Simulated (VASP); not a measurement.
These are r2SCAN+rVV10, VASP's PBE PAW potentials (set 64) (plane waves; VASP) values and carry that method's errors.

A VASP calculation is set up with these files.

### KPOINTS
```
Automatic mesh
0
Gamma
13 13 13
0 0 0
```

**POSCAR**
```
Sc
1
    0.0000000000     2.2600000000     2.2600000000
    2.2600000000     0.0000000000     2.2600000000
    2.2600000000     2.2600000000     0.0000000000
Sc
1
Direct
  0.0000000000   0.0000000000   0.0000000000
```

INCAR:
```
# general
SYSTEM  =Sc
PREC    =Accurate
ENCUT   =400   # plane-wave cut-off (eV)
LREAL   =.False.   # projection in real space or not
LASPH   =.True.   # aspherical one-centre terms

# electronic loop
EDIFF   =1E-6
NELM    =100   # most electronic steps
ALGO    =Normal   # blocked Davidson
LMAXMIX =4   # l cut-off of mixed one-centre charges
LMIXTAU =.True.

# smearing
ISMEAR  =1
SIGMA   =0.1   # width (eV)

# functional
METAGGA =R2SCAN
LUSE_VDW=.True.
BPARAM  =11.95
CPARAM  =0.0093

# ions
IBRION  =2   # conjugate gradients
NSW     =60
ISIF    =3   # ions, shape and volume
EDIFFG  =-0.01   # ionic stop

# output
LWAVE   =.False.
LCHARG  =.False.
```

POTCAR, in this order: Sc_sv (PBE.64 set). Program: vasp_std.

Problem. What will the output report for the number of irreducible k-points (NKPTS), number of bands (NBANDS), largest plane-wave count, number of space-group operations, FFT grid (NGX, NGY, NGZ)?

Solution. 
- number of irreducible k-points (NKPTS) = 84
- number of bands (NBANDS) = 9
- largest plane-wave count = 440
- number of space-group operations = 48
- FFT grid (NGX, NGY, NGZ) = 24 × 24 × 24

The structure comes from a measured Sc entry (Fm-3m) of the Crystallography Open Database, whose conditions weren't checked. This run relaxes it. Symmetry was kept, so distortions that lower it aren't found.
